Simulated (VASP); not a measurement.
# Mg3SbF3 (Pm-3m) in VASP: notebook

Runs on Mg3SbF3. Level: PBE. Tasks: single point, relaxation of cell and atoms.

Everything below comes from runs of VASP 6.6.1. Logs are shortened: lines on timing, memory, paths and dates and some standing lists are left out, and cuts for length are marked.

## (1) The cell of the first run

Symmetry: Pm-3m, No. 221, cubic system. The conventional cell has a = 5.145 Å, b = 5.145 Å, c = 5.145 Å, α = 90.00°, β = 90.00°, γ = 90.00°. Mg (site symmetry 4/mmm) has 2 Sb at 2.57 Å and 4 F at 2.57 Å as nearest neighbours. Sb (site symmetry m-3m) has 6 Mg at 2.57 Å as nearest neighbours. F (site symmetry 4/mmm) is surrounded by 4 Mg at 2.57 Å.

The cell was built by a generator and needn't be a form met in nature.

## (2) Single point, PBE (relaxed under DFT PBE, scalar-relativistic, plane waves, PAW)

INCAR reads:

```
SYSTEM = Mg3SbF3
  PREC = Accurate
  ENCUT = 520
  EDIFF = 1E-7
  ISMEAR = 0
  SIGMA = 0.01
  LREAL = .False.
  LASPH = .True.
  NELM = 60
  ALGO = Normal
  ISIF = 2
  LWAVE = .False.
  LCHARG = .False.
  GGA = PE
  NBANDS = 25
```

KPOINTS reads:

```
Automatic mesh
0
Gamma
  4 4 4
  0 0 0
```

POSCAR reads:

```
Mg3SbF3
1.0
    5.1448623507      0.0000000000      0.0000000000
    0.0000000000      5.1448623507      0.0000000000
    0.0000000000      0.0000000000      5.1448623507
Mg Sb F
3 1 3
Direct
    0.0000000000      0.5000000000      0.5000000000
    0.5000000000      0.0000000000      0.5000000000
    0.5000000000      0.5000000000      0.0000000000
    0.5000000000      0.5000000000      0.5000000000
    0.5000000000      0.0000000000      0.0000000000
    0.0000000000      0.5000000000      0.0000000000
    0.0000000000      0.0000000000      0.5000000000
```

Potentials or basis: VASP PAW PBE potentials, release 64 (Mg, Sb, F).

The run is started by

```sh
$ cat potpaw_PBE.64/Mg/POTCAR potpaw_PBE.64/Sb/POTCAR potpaw_PBE.64/F/POTCAR > POTCAR
$ mpirun -np 1 vasp_std > vasp.out
```

OUTCAR:

```text
SYSTEM = Mg3SbF3
   PREC = Accurate
   ENCUT = 520
   EDIFF = 1E-7
   ISMEAR = 0
   LREAL = .False.
   LASPH = .True.
   NELM = 60
   ISIF = 2
   GGA = PE

 ion  position               nearest neighbor table
   1  0.000  0.500  0.500-   4 2.57   6 2.57   7 2.57   6 2.57   7 2.57   4 2.57   3 3.64   2 3.64
                             2 3.64   2 3.64   3 3.64   3 3.64   3 3.64   2 3.64
   2  0.500  0.000  0.500-   4 2.57   5 2.57   7 2.57   5 2.57   4 2.57   7 2.57   3 3.64   1 3.64
                             3 3.64   1 3.64   3 3.64   1 3.64   3 3.64   1 3.64
   3  0.500  0.500  0.000-   4 2.57   5 2.57   6 2.57   4 2.57   5 2.57   6 2.57   2 3.64   2 3.64
                             2 3.64   1 3.64   2 3.64   1 3.64   1 3.64   1 3.64
   4  0.500  0.500  0.500-   1 2.57   2 2.57   3 2.57   3 2.57   2 2.57   1 2.57
   5  0.500  0.000  0.000-   2 2.57   3 2.57   2 2.57   3 2.57
   6  0.000  0.500  0.000-   1 2.57   3 2.57   1 2.57   3 2.57
   7  0.000  0.000  0.500-   1 2.57   2 2.57   1 2.57   2 2.57

  LATTYP: Found a simple cubic cell.
 ALAT       =     5.1448623507

  Lattice vectors:

 A1 = (   5.1448623507,   0.0000000000,   0.0000000000)
 A2 = (   0.0000000000,   5.1448623507,   0.0000000000)
 A3 = (   0.0000000000,   0.0000000000,   5.1448623507)

Analysis of symmetry for initial positions (statically):
=====================================================================
 Subroutine PRICEL returns:
 Original cell was already a primitive cell.

 Routine SETGRP: Setting up the symmetry group for a
 simple cubic supercell.

 Subroutine GETGRP returns: Found 48 space group operations
[... 9 lines left out ...]

 Routine SETGRP: Setting up the symmetry group for a
 simple cubic supercell.

 Subroutine GETGRP returns: Found 48 space group operations
[... 11 lines left out ...]
                                     Primitive cell

  volume of cell :     136.1825

  direct lattice vectors                    reciprocal lattice vectors
     5.144862351  0.000000000  0.000000000     0.194368660  0.000000000  0.000000000
     0.000000000  5.144862351  0.000000000     0.000000000  0.194368660  0.000000000
     0.000000000  0.000000000  5.144862351     0.000000000  0.000000000  0.194368660

  length of vectors
     5.144862351  5.144862351  5.144862351     0.194368660  0.194368660  0.194368660

  position of ions in fractional coordinates (direct lattice)
     0.000000000  0.500000000  0.500000000
     0.500000000  0.000000000  0.500000000
     0.500000000  0.500000000  0.000000000
     0.500000000  0.500000000  0.500000000
     0.500000000  0.000000000  0.000000000
     0.000000000  0.500000000  0.000000000
     0.000000000  0.000000000  0.500000000

  ion indices of the primitive-cell ions
   primitive index   ion index
                 1           1
                 2           2
                 3           3
                 4           4
                 5           5
                 6           6
                 7           7

----------------------------------------------------------------------------------------

 KPOINTS: Automatic mesh

Automatic generation of k-mesh.
 Grid dimensions read from file:
 generate k-points for:    4    4    4

 Generating k-lattice:

  Cartesian coordinates                     Fractional coordinates (reciprocal lattice)
     0.048592165  0.000000000  0.000000000     0.250000000  0.000000000  0.000000000
     0.000000000  0.048592165  0.000000000     0.000000000  0.250000000  0.000000000
     0.000000000  0.000000000  0.048592165     0.000000000  0.000000000  0.250000000

  Length of vectors
     0.048592165  0.048592165  0.048592165

  Shift w.r.t. Gamma in fractional coordinates (k-lattice)
     0.000000000  0.000000000  0.000000000

 Subroutine IBZKPT returns following result:
 ===========================================

 Found     10 irreducible k-points:

 Following reciprocal coordinates:
            Coordinates               Weight
  0.000000  0.000000  0.000000      1.000000
  0.250000  0.000000  0.000000      6.000000
  0.500000  0.000000  0.000000      3.000000
  0.250000  0.250000  0.000000     12.000000
  0.500000  0.250000  0.000000     12.000000
  0.500000  0.500000  0.000000      3.000000
  0.250000  0.250000  0.250000      8.000000
  0.500000  0.250000  0.250000     12.000000
  0.500000  0.500000  0.250000      6.000000
  0.500000  0.500000  0.500000      1.000000
   k-points           NKPTS =     10   k-points in BZ     NKDIM =     10   number of bands    NBANDS=     25
   number of dos      NEDOS =    301   number of ions     NIONS =      7
   total plane-waves  NPLWV =  64000
   dimension x,y,z NGX =    40 NGY =   40 NGZ =   40
   dimension x,y,z NGXF=    80 NGYF=   80 NGZF=   80
   ions per type =               3   1   3
   NGX,Y,Z   is equivalent  to a cutoff of  12.93, 12.93, 12.93 a.u.
   NGXF,Y,Z  is equivalent  to a cutoff of  25.85, 25.85, 25.85 a.u.
 SYSTEM =  Mg3SbF3
   PREC   = accura    normal or accurate (medium, high low for compatibility)
   ISTART =      0    job   : 0-new  1-cont  2-samecut
   ICHARG =      2    charge: 1-file 2-atom 10-const
   ISPIN  =      1    spin polarized calculation?
   LNONCOLLINEAR =      F non collinear calculations
   LSORBIT =      F    spin-orbit coupling
   LASPH  =      T    aspherical Exc in radial PAW
   ENCUT  =  520.0 eV  38.22 Ry    6.18 a.u.   9.57  9.57  9.57*2*pi/ulx,y,z
   NELM   =     60;   NELMIN=  2; NELMDL= -5     # of ELM steps
   EDIFF  = 0.1E-06   stopping-criterion for ELM
   LREAL  =      F    real-space projection
   EDIFFG = 0.1E-05   stopping-criterion for IOM
   NSW    =      0    number of steps for IOM
   IBRION =     -1    ionic relax: 0-MD 1-quasi-New 2-CG
   NFREE  =      0    steps in history (QN), initial steepest desc. (CG)
   ISIF   =      2    stress and relaxation
   ISYM   =      2    0-nonsym 1-usesym 2-fastsym
   POTIM  = 0.5000    time-step for ionic-motion
   TEBEG  =    0.0;   TEEND  =   0.0 temperature during run
   PSTRESS=    0.0 pullay stress
   NELECT =      32.0000    total number of electrons
   NUPDOWN=      -1.0000    fix difference up-down
   EMIN   =  10.00;   EMAX   =-10.00  energy-range for DOS
   EFERMI =   0.00;   METHOD = LEGACY
   ISMEAR =     0;   SIGMA  =   0.01  broadening in eV -4-tet -1-fermi 0-gaus
   EFERMI_NEDOS =   21; number of points for ismear=-14 and -15
   IALGO  =     38    algorithm
   IMIX   =      4    mixing-type and parameters
     AMIX     =   0.40;   BMIX     =  1.00
     AMIX_MAG =   1.60;   BMIX_MAG =  1.00
  volume/ion in A,a.u.               =      19.45       131.29
  Fermi-wavevector in a.u.,A,eV,Ry     =   1.010224  1.909047 13.885463  1.020553
  Thomas-Fermi vector in A             =   2.143200
   LORBIT       =      0    0 simple, 1 ext, 2 COOP (PROOUT), +10 PAW based schemes
   GGA     = PE    functional components
   LHFCALC =     F    Hartree Fock is set to
   AEXX    =    0.0000 exact exchange contribution
   IVDW    =     0    specifies the selected vdW correction
   LEPSILON=     F    determine dielectric tensor
   LRPA    =     F    only Hartree local field effects (RPA)
 non-spin polarized calculation
 Gauss-broadening in eV      SIGMA  =   0.01
  energy-cutoff  :      520.00
  volume of cell :      136.18
 maximum number of plane-waves:      3743
 NGX is ok and might be reduce to    40
   NGX = 19   NGY = 19   NGZ = 19

 number of electron      32.0000029 magnetization

 Free energy of the ion-electron system (eV)
  ---------------------------------------------------
  ext. energy  EPLUGINS =         0.00000000
  ---------------------------------------------------
  free energy    TOTEN  =       -26.45310227 eV

  energy without entropy =      -26.45310227  energy(sigma->0) =      -26.45310227

 E-fermi :   0.4940     XC(G=0):  -8.2834

 val. band max:        0.4482643900   @ k =   0.0000   0.0000   0.0000
 cond. band min:       3.9489884537   @ k =   0.0000   0.0000   0.0000
 fundamental gap:      3.5007240636
 Fermi energy:         0.4939918996

 k-point     1 :       0.0000    0.0000    0.0000
  band No.  band energies     occupation
      1     -20.1065      2.00000
      2     -20.0199      2.00000
      3     -20.0199      2.00000
      4      -7.8331      2.00000
      5      -2.6781      2.00000
      6      -2.6781      2.00000
[... 17 lines left out ...]
     24       9.8060      0.00000
     25       9.8060      0.00000

 k-point     2 :       0.2500    0.0000    0.0000
  band No.  band energies     occupation
      1     -20.0938      2.00000
      2     -20.0301      2.00000
      3     -20.0184      2.00000
      4      -7.8049      2.00000
      5      -2.5514      2.00000
      6      -2.5514      2.00000
[... 17 lines left out ...]
     24       9.5428      0.00000
     25      10.0298      0.00000

 k-point     3 :       0.5000    0.0000    0.0000
  band No.  band energies     occupation
      1     -20.0735      2.00000
      2     -20.0483      2.00000
      3     -20.0175      2.00000
      4      -7.7764      2.00000
      5      -2.3216      2.00000
      6      -2.3216      2.00000
[... 17 lines left out ...]
     24       8.7867      0.00000
     25       9.2018      0.00000

 k-point     4 :       0.2500    0.2500    0.0000
  band No.  band energies     occupation
      1     -20.0831      2.00000
      2     -20.0321      2.00000
      3     -20.0238      2.00000
      4      -7.7592      2.00000
      5      -2.7180      2.00000
      6      -2.4534      2.00000
[... 17 lines left out ...]
     24       9.0820      0.00000
     25      10.6176      0.00000
[... 85 lines left out ...]
 k-point     8 :       0.5000    0.2500    0.2500
  band No.  band energies     occupation
      1     -20.0582      2.00000
      2     -20.0453      2.00000
      3     -20.0299      2.00000
      4      -7.6265      2.00000
      5      -2.9713      2.00000
      6      -2.9475      2.00000
[... 17 lines left out ...]
     24       9.6172      0.00000
     25       9.8164      0.00000

 k-point     9 :       0.5000    0.5000    0.2500
  band No.  band energies     occupation
      1     -20.0438      2.00000
      2     -20.0438      2.00000
      3     -20.0425      2.00000
      4      -7.5338      2.00000
      5      -3.1504      2.00000
      6      -3.1504      2.00000
[... 17 lines left out ...]
     24       9.5538      0.00000
     25       9.7302      0.00000

 k-point    10 :       0.5000    0.5000    0.5000
  band No.  band energies     occupation
      1     -20.0423      2.00000
      2     -20.0423      2.00000
      3     -20.0423      2.00000
      4      -7.4109      2.00000
      5      -3.3464      2.00000
      6      -3.3464      2.00000
[... 17 lines left out ...]
     24       9.9168      0.00000
     25       9.9168      0.00000

------------------------ aborting loop because EDIFF is reached ----------------------------------------

  FORCE on cell =-STRESS in cart. coord.  units (eV):
  Direction    XX          YY          ZZ          XY          YZ          ZX
  --------------------------------------------------------------------------------------
  -------------------------------------------------------------------------------------
  Total       -0.0738484     -0.0738484     -0.0738484     -0.0000000     -0.0000000      0.0000000
  in kB       -0.8688210     -0.8688210     -0.8688210     -0.0000000     -0.0000000      0.0000000
  external PRESSURE =      -0.8688210 kB  Pullay stress =       0.0000000 kB

 VOLUME and BASIS-vectors are now :
 -----------------------------------------------------------------------------
  energy-cutoff  :      520.00
  volume of cell :      136.18
      direct lattice vectors                 reciprocal lattice vectors
     5.144862351  0.000000000  0.000000000     0.194368660  0.000000000  0.000000000
     0.000000000  5.144862351  0.000000000     0.000000000  0.194368660  0.000000000
     0.000000000  0.000000000  5.144862351     0.000000000  0.000000000  0.194368660

 POSITION                                       TOTAL-FORCE (eV/Angst)
 -----------------------------------------------------------------------------------
      0.00000      2.57243      2.57243         0.000000      0.000000      0.000000
      2.57243      0.00000      2.57243         0.000000      0.000000      0.000000
      2.57243      2.57243      0.00000         0.000000      0.000000      0.000000
      2.57243      2.57243      2.57243         0.000000      0.000000      0.000000
      2.57243      0.00000      0.00000         0.000000      0.000000      0.000000
      0.00000      2.57243      0.00000         0.000000      0.000000      0.000000
      0.00000      0.00000      2.57243         0.000000      0.000000      0.000000
 -----------------------------------------------------------------------------------
    total drift:                                0.000000      0.000000     -0.000000

  FREE ENERGIE OF THE ION-ELECTRON SYSTEM (eV)
  ---------------------------------------------------
  free  energy   TOTEN  =       -26.4531022657 eV

  energy  without entropy=      -26.4531022657  energy(sigma->0) =      -26.45310227
```

It took 35 s on 1 thread of Intel Xeon 6975P-C (Granite Rapids), shared host; peak memory 0.25 GiB.

What came out:

| Quantity | Value |
| --- | --- |
| Free energy | -26.4531 eV |
| Pressure | -0.1 GPa |
| Band gap on the k mesh | 3.50 eV, direct |

Levels at points of the mesh, in eV from the valence-band top:
| k point | band 13 | band 14 | band 15 | band 16 | band 17 | band 18 | band 19 | band 20 |
| --- | --- | --- | --- | --- | --- | --- | --- | --- |
| (0.00, 0.00, 0.00) | -1.63 | 0.00 | 0.00 | 0.00 | 3.50 | 3.50 | 3.53 | 7.09 |
| (0.50, 0.00, 0.00) | -1.67 | -1.50 | -0.29 | -0.29 | 4.34 | 4.41 | 6.63 | 6.63 |
| (0.50, 0.50, 0.00) | -1.50 | -0.80 | -0.80 | -0.63 | 4.45 | 5.14 | 6.74 | 6.74 |
| (0.50, 0.50, 0.50) | -1.50 | -0.25 | -0.25 | -0.25 | 4.37 | 4.37 | 4.37 | 8.15 |

Caveat: spin-orbit coupling is left out, which moves the levels of the heavy elements.

## (3) Relaxation of cell and atoms, PBE (relaxed under DFT PBE, scalar-relativistic, plane waves, PAW)

INCAR reads:

```
SYSTEM = Mg3SbF3
PREC     = Accurate       ! precision mode
ENCUT    = 600            ! plane-wave cutoff, eV
EDIFF    = 1E-6           ! SCF threshold, eV
ISMEAR   = 0              ! smearing method
SIGMA    = 0.01           ! smearing width, eV
LREAL    = .False.        ! projectors in reciprocal space
LASPH    = .True.         ! aspherical terms in the spheres
NELM     = 60             ! most SCF steps
ALGO     = Normal         ! electronic algorithm
ISIF     = 3              ! what is computed and relaxed
LWAVE    = .False.        ! write WAVECAR
LCHARG   = .False.        ! write CHGCAR
GGA      = PE             ! functional
IBRION   = 2              ! ionic algorithm
NSW      = 80             ! ionic steps
EDIFFG   = -0.001         ! ionic threshold
```

KPOINTS reads:

```
regular mesh
0
Gamma
  4 4 4
  0 0 0
```

POSCAR, as its differences from that of step 2:

```diff
@@ -2,5 +2,5 @@
 1.0
-    5.1448623507      0.0000000000      0.0000000000
-    0.0000000000      5.1448623507      0.0000000000
-    0.0000000000      0.0000000000      5.1448623507
+    5.0908099940      0.0000000000      0.0000000000
+    0.0000000000      5.0908099940      0.0000000000
+    0.0000000000      0.0000000000      5.0908099940
 Mg Sb F
```

Potentials or basis: VASP PAW PBE potentials, release 64 (Mg, Sb, F).

The run is started by

```sh
$ cat potpaw_PBE.64/Mg/POTCAR potpaw_PBE.64/Sb/POTCAR potpaw_PBE.64/F/POTCAR > POTCAR
$ mpirun -np 1 vasp_std > vasp.out
```

Wall time 98 s (1 thread of Intel Xeon 6975P-C (Granite Rapids), shared host); peak memory 0.28 GiB.

Results (log left out):

```
Free energy                            : -26.4537 eV
Relaxed volume                         : 19.41 Å³/atom
Relaxed cell                           : a = 5.140 Å, b = 5.140 Å, c = 5.140 Å, α = 90.00°, β = 90.00°, γ = 90.00°
Space group after relaxing (to 0.05 Å) : Pm-3m (No. 221)
Energy gained by relaxing              : 2.7 meV/atom
Ionic steps                            : 6
Pressure after relaxing                : 0.0 GPa
Band gap on the k mesh                 : 3.51 eV, direct
```

Step by step:
```tsv
step	energy change (eV)	largest force (eV/Å)	pressure (GPa)	volume (Å³)
1	0.0000	0.0000	1.55	131.94
2	-0.0185	0.0000	0.11	135.44
3	-0.0187	0.0000	0.08	135.70
4	-0.0186	0.0000	-0.12	136.22
5	-0.0188	0.0000	-0.03	135.92
6	-0.0188	0.0000	0.00	135.84
```

Final structure:
```yaml
crystal:
  lattice:
    - [5.14049, 0.00000, 0.00000]
    - [0.00000, 5.14049, 0.00000]
    - [0.00000, 0.00000, 5.14049]
  atoms:
    - { symbol: Mg, position: [0.00000, 0.50000, 0.50000] }
    - { symbol: Mg, position: [0.50000, 0.00000, 0.50000] }
    - { symbol: Mg, position: [0.50000, 0.50000, 0.00000] }
    - { symbol: Sb, position: [0.50000, 0.50000, 0.50000] }
    - { symbol: F, position: [0.50000, 0.00000, 0.00000] }
    - { symbol: F, position: [0.00000, 0.50000, 0.00000] }
    - { symbol: F, position: [0.00000, 0.00000, 0.50000] }
```

Levels at points of the mesh, in eV from the valence-band top:
```csv
k point,band 13,band 14,band 15,band 16,band 17,band 18,band 19,band 20
"(0.00, 0.00, 0.00)",-1.64,0.00,0.00,0.00,3.51,3.51,3.54,7.09
"(0.50, 0.00, 0.00)",-1.68,-1.51,-0.29,-0.29,4.35,4.42,6.64,6.64
"(0.50, 0.50, 0.00)",-1.51,-0.80,-0.80,-0.64,4.46,5.15,6.75,6.75
"(0.50, 0.50, 0.50)",-1.50,-0.26,-0.26,-0.26,4.38,4.38,4.38,8.17
```

Caveat: spin-orbit coupling is left out, which moves the levels of the heavy elements.
